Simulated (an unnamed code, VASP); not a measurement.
# NbSeS in VASP and in the unnamed code

```xyz
3
Lattice="3.3229 0.0000 0.0000 -1.6614 2.9364 0.0000 0.0000 0.0000 32.0000" Properties=species:S:1:pos:R:3 pbc="T T T"
Nb    0.0000    0.0000   16.0719
S     0.0000    1.9576   17.5782
Se    1.6614    0.9788   14.3499
```

Change from the starting cell: strain along x -0.020, atoms relaxed.

Alike in both runs: task relaxation of the atoms; functional PBE; dispersion D3(BJ); k mesh 15 × 15 × 1; occupations gaussian, width 0.1 eV; no spin polarisation.

|  | VASP | unnamed code |
| --- | --- | --- |
| version | VASP 6.6.1 | unnamed code |
| potentials or method | VASP PAW PBE potentials, release 64 (Nb_sv, S, Se) | scalar-relativistic, plane waves, PAW |
| plane-wave cutoff (eV) | 520 | 420 |
| valence electrons in the cell | 25 | 35 |

The unnamed code gave:

```
gap on the k mesh at the Fermi level, each at its own relaxed structure (eV) : none
energy change over the relaxation (meV/atom)                                 : -1
work function, face that differs most (eV)                                   : 5.29
```

What did VASP give for the same quantities?

gap on the k mesh at the Fermi level, each at its own relaxed structure (eV): none; energy change over the relaxation (meV/atom): -1; work function, face that differs most (eV): 5.25.

A gap of «none» marks a metal or a gap that the smearing closes. The two sets of potentials don't hold the same shells in valence. The unnamed code warned: «stress_scf_threshold_loose».
